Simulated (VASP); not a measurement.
An input for Quantum ESPRESSO's pw.x (written as the equivalent of a VASP run, and not itself run):

```
&CONTROL
  calculation = 'scf'
  pseudo_dir = './pseudo'
  outdir = './out'
  tprnfor = .true.
  tstress = .true.
/
&SYSTEM
  ibrav = 0
  nat = 2
  ntyp = 2
  ecutwfc = 90
  occupations = 'tetrahedra'
  input_dft = 'pbesol'
  nspin = 2
  starting_magnetization(1) = 0.29
  starting_magnetization(2) = 0.03
/
&ELECTRONS
  conv_thr = 7.3e-09
  electron_maxstep = 100
/
ATOMIC_SPECIES
  Fe 55.845 Fe.upf
  Pd 106.420 Pd.upf
CELL_PARAMETERS angstrom
     2.6645251    0.0000000    0.0000000
     0.0000000    2.6645251    0.0000000
     0.0000000   -0.0000000    3.7064637
ATOMIC_POSITIONS crystal
  Fe   0.0000000  0.0000000  0.0000000
  Pd   0.5000000  0.5000000  0.5000000
K_POINTS automatic
  15 15 11 0 0 0
```

**Question.** Write the VASP files for the same calculation (PBEsol).

**Answer.** This is not unique; one that fits is 
File POSCAR:
```
FePd
1
    2.6645250515     0.0000000000     0.0000000000
    0.0000000000     2.6645250515     0.0000000000
    0.0000000000    -0.0000000000     3.7064637313
Fe Pd
1 1
Direct
  0.0000000000   0.0000000000   0.0000000000
  0.5000000000   0.5000000000   0.5000000000
```

**INCAR**
```
! general
SYSTEM  = FePd
PREC    = Accurate
ENCUT   = 400   ! plane-wave cut-off (eV)
LREAL   = .FALSE.   ! projection in real space or not
LASPH   = .TRUE.

! electronic loop
EDIFF   = 1E-7   ! SCF stop (eV)
NELM    = 100   ! most electronic steps
ALGO    = Normal   ! blocked Davidson
LMAXMIX = 4   ! l cut-off of mixed one-centre charges

! smearing
ISMEAR  = -5   ! tetrahedra, Bloechl

! functional
GGA     = PS   ! PBEsol

! spin
ISPIN   = 2   ! spin-polarised
MAGMOM  = 2.9 0.3

! ions
ISIF    = 2

! output
LWAVE   = .FALSE.
LCHARG  = .TRUE.
LORBIT  = 11
NEDOS   = 601   ! DOS grid
```

KPOINTS:
```
Automatic mesh
0
Gamma
15 15 11
0 0 0
```

POTCAR, in this order: Fe Pd (PBE.64 set). Program: vasp_std.

What does not carry over: the potentials are each code's own (VASP's PAW set, PseudoDojo norm-conserving files in pw.x), so ENCUT and ecutwfc are chosen apart and not converted; conv_thr bounds pw.x's estimated SCF error, while EDIFF bounds the energy change between steps; starting_magnetization is a fraction of the valence charge and MAGMOM a moment in μB, so they match only roughly.

The compound is FePd in the L1_0 structure. It was relaxed first.
